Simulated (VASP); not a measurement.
Level of theory: PBE GGA, VASP's PBE PAW potentials (set 64) (plane waves; VASP).

The input files of a VASP run:

File KPOINTS:
```
kpoints
0
G
  7 7 7
```

### POSCAR
```
LaAlO3
1
    3.8100000000     0.0000000000     0.0000000000
    0.0000000000     3.8100000000     0.0000000000
    0.0000000000     0.0000000000     3.8100000000
La Al O
1 1 3
Direct
  0.0000000000   0.0000000000   0.0000000000
  0.5000000000   0.5000000000   0.5000000000
  0.5000000000   0.0000000000   0.5000000000
  0.0000000000   0.5000000000   0.5000000000
  0.5000000000   0.5000000000   0.0000000000
```

INCAR:
```
SYSTEM = LaAlO3
PREC = Accurate
ENCUT = 520
EDIFF = 1E-7
NELM = 100
ALGO = Normal
LREAL = .FALSE.
LASPH = .TRUE.
ISMEAR = -5
GGA = PE
LMAXMIX = 6
LWAVE = .FALSE.
LCHARG = .TRUE.
LORBIT = 11
NEDOS = 601
ISIF = 2
LEFG = .TRUE.
```

POTCAR, in this order: La Al O (PBE.64 set). Program: vasp_std.

Problem. What will the output report for the number of irreducible k-points (NKPTS), largest plane-wave count, number of space-group operations, FFT grid (NGX, NGY, NGZ)?

Solution. 
```json
{
  "number of irreducible k-points (NKPTS)": "20",
  "largest_plane_wave_count": "1503",
  "number_of_space_group_operations": "48",
  "FFT grid (NGX, NGY, NGZ)": "28 × 28 × 28"
}
```

The compound is LaAlO3 in the cubic perovskite structure, the ideal cubic form; the compound distorts at low or room temperature. The cell was not relaxed at this level.
